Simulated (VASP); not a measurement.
Data:

```yaml
crystal:
  lattice:
    - [4.86707, 0.00000, 0.00000]
    - [0.00000, 4.86707, 0.00000]
    - [0.00000, 0.00000, 3.30285]
  atoms:
    - { symbol: Mn, position: [0.00000, 0.00000, 0.00000], spin: 4.6 }
    - { symbol: Mn, position: [0.50000, 0.50000, 0.50000], spin: -4.6 }
    - { symbol: F, position: [0.30409, 0.30409, 0.00000] }
    - { symbol: F, position: [0.80409, 0.19591, 0.50000] }
    - { symbol: F, position: [0.19591, 0.80409, 0.50000] }
    - { symbol: F, position: [0.69591, 0.69591, 0.00000] }
```

All values below come from revTPSS meta-GGA, VASP's PBE PAW potentials (set 64) (plane waves; VASP). Settings: 520 eV cut-off, 5×5×8 Γ-centred mesh, tetrahedra with Blöchl corrections, potentials Mn_pv F.

Question: Tabulate the total density of states (states/eV per cell) against energy (eV; zero at the valence-band maximum or, without a gap, the Fermi level).

Answer: 
```csv
E (eV),DOS (states/eV)
-9.98,0.00
-9.66,0.00
-9.45,0.00
-9.13,0.00
-8.92,0.00
-8.60,0.00
-8.38,0.00
-8.06,0.00
-7.85,0.00
-7.53,0.00
-7.31,0.42
-6.99,3.83
-6.78,5.76
-6.46,5.73
-6.25,7.14
-5.93,7.92
-5.71,7.80
-5.39,11.0
-5.18,10.9
-4.86,4.79
-4.54,9.04
-4.32,12.3
-4.00,2.36
-3.79,0.05
-3.47,0.00
-3.26,0.00
-2.94,0.00
-2.72,0.00
-2.40,0.00
-2.19,0.00
-1.87,0.00
-1.65,2.93
-1.33,16.0
-1.12,0.82
-0.80,0.00
-0.59,5.09
-0.27,5.60
-0.05,7.59
0.27,0.00
0.48,0.00
0.80,0.00
1.12,0.00
1.34,0.00
1.66,0.00
1.87,0.00
2.19,0.00
2.40,0.00
2.73,0.07
2.94,0.44
3.26,7.89
3.47,19.3
3.79,1.36
4.01,4.07
4.33,2.28
4.54,5.34
4.86,0.00
5.07,0.00
5.40,0.00
5.61,0.00
5.93,0.00
```
Within 2 eV below the valence-band maximum the largest weight inside VASP's projection spheres is Mn d.

The compound is MnF2 in the rutile structure. It was relaxed first.
